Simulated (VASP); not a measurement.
# CaBrCl in VASP: notebook, part 2 of 2

VASP 6.6.1. Earlier steps stand in the parts before.

### Step 3. Single point, PBE+D3(BJ)

File INCAR:

```
ALGO = Normal ; DIPOL = 0.5 0.5 0.500
EDIFF = 1E-6 ; ENCUT = 520
GGA = PE ; IDIPOL = 3
ISIF = 2 ; ISMEAR = 0
IVDW = 12 ; LASPH = T
LCHARG = T ; LDIPOL = T
LELF = T ; LREAL = F
LVACPOTAV = T ; LVHAR = T
LWAVE = F ; NBANDS = 19
NELM = 100 ; PREC = Accurate
SIGMA = 0.1
```

File KPOINTS:

```
k-points
0
Gamma
  6 6 1
```

File POSCAR:

```
CaBrCl
1.0
    4.1385557033      0.0000000000      0.0000000000
   -2.0692778517      3.5840943741      0.0000000000
    0.0000000000      0.0000000000     32.0000000000
Ca Cl Br
1 1 1
Direct
    0.0000000000      0.0000000000      0.5025777637
    0.3333333333      0.6666666667      0.5456114463
    0.6666666667      0.3333333333      0.4518107900
```

Potentials or basis: VASP PAW PBE potentials, release 64 (Ca_sv, Cl, Br).

Run with:

```
$ cat potpaw_PBE.64/Ca_sv/POTCAR potpaw_PBE.64/Cl/POTCAR potpaw_PBE.64/Br/POTCAR > POTCAR
$ mpirun -np 1 vasp_std > vasp.out
```

OUTCAR:

```text
EDIFF = 1E-6
   ENCUT = 520
   GGA = PE
   ISIF = 2
   ISMEAR = 0
   IVDW = 12
   LASPH = T
   LREAL = F
   NELM = 100
   PREC = Accurate
 IVDW          = 12

 ion  position               nearest neighbor table
   1  0.000  0.000  0.503-   2 2.76   2 2.76   2 2.76   3 2.89   3 2.89   3 2.89
   2  0.333  0.667  0.546-   1 2.76   1 2.76   1 2.76
   3  0.667  0.333  0.452-   1 2.89   1 2.89   1 2.89

  LATTYP: Found a hexagonal cell.
 ALAT       =     4.1385557033
 C/A-ratio  =     7.7321660729

  Lattice vectors:

 A1 = (   4.1385557033,   0.0000000000,   0.0000000000)
 A2 = (  -2.0692778517,   3.5840943741,   0.0000000000)
 A3 = (   0.0000000000,   0.0000000000,  32.0000000000)

Analysis of symmetry for initial positions (statically):
=====================================================================
 Subroutine PRICEL returns:
 Original cell was already a primitive cell.

 Routine SETGRP: Setting up the symmetry group for a
 hexagonal supercell.

 Subroutine GETGRP returns: Found  6 space group operations
 (whereof  6 operations were pure point group operations)
 out of a pool of 24 trial point group operations.

The static configuration has the point symmetry C_3v.
[... 152 lines left out ...]

 val. band max:       -6.2693707585   @ k =   0.0000   0.0000   0.0000
 cond. band min:      -1.1408765632   @ k =   0.5000   0.0000   0.0000
 fundamental gap:      5.1284941953
 Fermi energy:        -5.8431945054

 k-point     1 :       0.0000    0.0000    0.0000
  band No.  band energies     occupation
      1     -44.8350      2.00000
      2     -25.9046      2.00000
      3     -25.8227      2.00000
      4     -25.8227      2.00000
      5     -19.4243      2.00000
      6     -18.7334      2.00000
[... 131 lines left out ...]
      6     -18.6003      2.00000
[... 11 lines left out ...]
     18       3.0490      0.00000
     19       3.3948      0.00000

------------------------ aborting loop because EDIFF is reached ----------------------------------------

 Edisp (eV)   -0.48574

 E8    (eV) :    -0.2194

  FORCE on cell =-STRESS in cart. coord.  units (eV):
  Direction    XX          YY          ZZ          XY          YZ          ZX
  --------------------------------------------------------------------------------------
  -------------------------------------------------------------------------------------
  Total       0.06085     0.06085     0.02999    -0.00000     0.00000     0.00000
  in kB       0.20541     0.20541     0.10122    -0.00000     0.00000     0.00000
  external pressure =        0.17 kB  Pullay stress =        0.00 kB

 VOLUME and BASIS-vectors are now :
 -----------------------------------------------------------------------------
  energy-cutoff  :      520.00
  volume of cell :      474.66
      direct lattice vectors                 reciprocal lattice vectors
     4.138555703  0.000000000  0.000000000     0.241630190  0.139505255  0.000000000
    -2.069277852  3.584094374  0.000000000     0.000000000  0.279010510  0.000000000
     0.000000000  0.000000000 32.000000000     0.000000000  0.000000000  0.031250000

 POSITION                                       TOTAL-FORCE (eV/Angst)
 -----------------------------------------------------------------------------------
      0.00000      0.00000     16.08249         0.000000      0.000000     -0.001599
     -0.00000      2.38940     17.45957         0.000000      0.000000      0.018227
      2.06928      1.19470     14.45795        -0.000000      0.000000     -0.016627
 -----------------------------------------------------------------------------------
    total drift:                               -0.000000      0.000000     -0.000147

  FREE ENERGIE OF THE ION-ELECTRON SYSTEM (eV)
  ---------------------------------------------------
  free  energy   TOTEN  =       -12.5591424661 eV

  energy  without entropy=      -12.5591424661  energy(sigma->0) =      -12.55914247

 vacuum level on the upper side and lower side of the slab         1.221         1.490
```

OSZICAR:

```text
N       E                     dE             d eps       ncg     rms          rms(c)
DAV:   1     0.176068597388E+03    0.17607E+03   -0.92694E+03   330   0.871E+02
DAV:   2     0.147890586670E+02   -0.16128E+03   -0.15848E+03   373   0.194E+02
DAV:   3    -0.113241789341E+02   -0.26113E+02   -0.26033E+02   401   0.708E+01
[... 15 lines left out ...]
DAV:  19    -0.120733913553E+02   -0.13767E-04   -0.17244E-07   302   0.182E-03    0.678E-04
DAV:  20    -0.120734014989E+02   -0.10144E-04   -0.24179E-07   299   0.158E-03    0.228E-04
DAV:  21    -0.120734044065E+02   -0.29076E-05   -0.42280E-08   294   0.706E-04    0.339E-04
DAV:  22    -0.120734057454E+02   -0.13389E-05   -0.22958E-08   294   0.456E-04    0.123E-04
DAV:  23    -0.120734064199E+02   -0.67446E-06   -0.80249E-09   292   0.384E-04
   1 F= -.12559142E+02 E0= -.12559142E+02  d E =-.405734E-10
```

It took 86 s on 1 thread of Intel Xeon Platinum 8488C (Sapphire Rapids), shared host; peak memory 0.58 GiB.

What came out:

```yaml
Free_energy: -12.5591 eV
Largest_force: 0.018 eV/Å
Band_gap_on_the_k_mesh: 5.13 eV, indirect (least direct gap 5.51 eV)
Dispersion_energy_per_atom: -0.162 eV
Ionisation_potential_of_the_upper_face: 7.49 eV
```

Forces in eV/Å, atoms in the order of the input:
```
Ca   0.000  0.000 -0.002
Cl   0.000  0.000  0.018
Br   0.000  0.000 -0.017
```

Levels at points of the mesh, in eV from the valence-band top:
| k point | band 10 | band 11 | band 12 | band 13 | band 14 | band 15 |
| --- | --- | --- | --- | --- | --- | --- |
| (0.00, 0.00, 0.00) | -0.37 | 0.00 | 0.00 | 5.51 | 5.89 | 5.89 |
| (0.50, 0.00, 0.00) | -0.92 | -0.49 | -0.41 | 5.13 | 6.78 | 7.00 |

A hybrid or GW would open this gap; PBE tends to underestimate it.

### Step 4. Single point, PBE+D3(BJ)

This run uses another cell than the first one, of 139.05 Å³/atom, 0.879 times its volume.

File INCAR:

```
SYSTEM = CaBrCl
PREC = Accurate
ENCUT = 520
EDIFF = 1E-6
ISMEAR = 0
SIGMA = 0.1
LREAL = .FALSE.
LASPH = .TRUE.
NELM = 100
ALGO = Fast
ISIF = 2
LWAVE = .FALSE.
LCHARG = .FALSE.
LDIPOL = .TRUE.
IDIPOL = 3
DIPOL = 0.5 0.5 0.500
GGA = PE
IVDW = 12
NBANDS = 19
```

File KPOINTS:

```
regular mesh
0
G
  6 6 1
  0 0 0
```

File POSCAR:

```
CaBrCl
1.0
    3.8797209600      0.0000000000      0.0000000000
   -1.9398604800      3.3599369110      0.0000000000
    0.0000000000      0.0000000000     32.0000000000
Ca Cl Br
1 1 1
Direct
    0.0000000000      0.0000000000      0.5000000000
    0.3333333333      0.6666666667      0.5514160663
    0.6666666667      0.3333333333      0.4485839337
```

Run with:

```
$ cat potpaw_PBE.64/Ca_sv/POTCAR potpaw_PBE.64/Cl/POTCAR potpaw_PBE.64/Br/POTCAR > POTCAR
$ mpirun -np 1 vasp_std > vasp.out
```

Run time: 89 s. Hardware: 1 thread of Intel Xeon Platinum 8488C (Sapphire Rapids), shared host; peak memory 0.53 GiB.

Results (log left out):

```yaml
Free_energy: -12.3610 eV
Largest_force: 1.182 eV/Å
Band_gap_on_the_k_mesh: 4.75 eV, indirect (least direct gap 5.29 eV)
Dispersion_energy_per_atom: -0.181 eV
```

Forces on the atoms (eV/Å):
```
Ca   0.000  0.000  1.182
Cl   0.000  0.000 -0.646
Br   0.000  0.000 -0.536
```

Levels at points of the mesh, in eV from the valence-band top:
| k point | band 9 | band 10 | band 11 | band 12 | band 13 | band 14 | band 15 | band 16 |
| --- | --- | --- | --- | --- | --- | --- | --- | --- |
| (0.00, 0.00, 0.00) | -0.65 | -0.60 | 0.00 | 0.00 | 5.72 | 6.00 | 6.03 | 6.03 |
| (0.50, 0.00, 0.00) | -1.00 | -0.83 | -0.78 | -0.54 | 4.75 | 7.47 | 7.50 | 7.63 |

### Step 5. Single point, PBE+D3(BJ) (strain along x -0.020, atoms relaxed)

File INCAR:

```
ALGO = Normal ; DIPOL = 0.5 0.5 0.500
EDIFF = 1E-6 ; ENCUT = 520
GGA = PE ; IDIPOL = 3
ISIF = 2 ; ISMEAR = 0
IVDW = 12 ; LASPH = True
LCHARG = False ; LDIPOL = True
LREAL = False ; LWAVE = False
NBANDS = 19 ; NELM = 100
PREC = Accurate ; SIGMA = 0.02
```

File KPOINTS:

```
k-points
0
Gamma
  6 6 1
```

File POSCAR:

```
CaBrCl
1.0
    4.0557845893      0.0000000000      0.0000000000
   -2.0278922947      3.5840943741      0.0000000000
    0.0000000000      0.0000000000     32.0000000000
Ca Cl Br
1 1 1
Direct
   -0.0000128126     -0.0000256252      0.5025585619
    0.3318648299      0.6637296598      0.5462687317
    0.6681479827      0.3362959654      0.4511727063
```

Run with:

```
$ cat potpaw_PBE.64/Ca_sv/POTCAR potpaw_PBE.64/Cl/POTCAR potpaw_PBE.64/Br/POTCAR > POTCAR
$ mpirun -np 1 vasp_std > vasp.out
```

It took 2.4 min on 1 thread of Intel Xeon Platinum 8488C (Sapphire Rapids), shared host; peak memory 0.61 GiB.

It converged, with:

* Free energy: -12.5536 eV
* Largest force: 0.019 eV/Å
* Band gap on the k mesh: 4.99 eV, indirect (least direct gap 5.39 eV)
* Dispersion energy per atom: -0.165 eV

Forces on the atoms (eV/Å):
```
Ca   0.000  0.001 -0.001
Cl   0.000 -0.008  0.017
Br   0.000  0.007 -0.015
```

Levels at points of the mesh, in eV from the valence-band top:
| k point | band 8 | band 9 | band 10 | band 11 | band 12 | band 13 | band 14 | band 15 | band 16 | band 17 |
| --- | --- | --- | --- | --- | --- | --- | --- | --- | --- | --- |
| (0.00, 0.00, 0.00) | -1.38 | -1.33 | -0.47 | -0.07 | 0.00 | 5.50 | 5.79 | 5.90 | 6.19 | 6.72 |
| (0.50, 0.00, 0.00) | -1.76 | -1.41 | -1.04 | -0.58 | -0.48 | 5.02 | 6.81 | 7.03 | 7.48 | 7.55 |
| (0.00, 0.50, 0.00) | -1.76 | -1.35 | -1.04 | -0.59 | -0.39 | 4.99 | 6.80 | 6.99 | 7.49 | 7.53 |

### Step 6. Summary

| task | cell | smearing | gap on the mesh (eV) | largest force (eV/Å) |
| --- | --- | --- | --- | --- |
| relaxation of the atoms | atoms relaxed from: strain along x +0.050, atoms relaxed | gaussian 0.02 eV | 5.19 | 0.01 |
| single point | P3m1, 158.22 Å³/atom | gaussian 0.1 eV | 5.13 | 0.02 |
| single point | P3m1, 139.05 Å³/atom | gaussian 0.1 eV | 4.75 | 1.18 |
| single point | strain along x -0.020, atoms relaxed | gaussian 0.02 eV | 4.99 | 0.02 |

Alike in all rows: level PBE+D3(BJ); potentials or basis VASP PAW PBE potentials, release 64 (Ca_sv, Cl, Br); no spin polarisation; k mesh 6 × 6 × 1; cutoff (eV) 520.

Absolute energies hang on the potentials; compare differences alone.
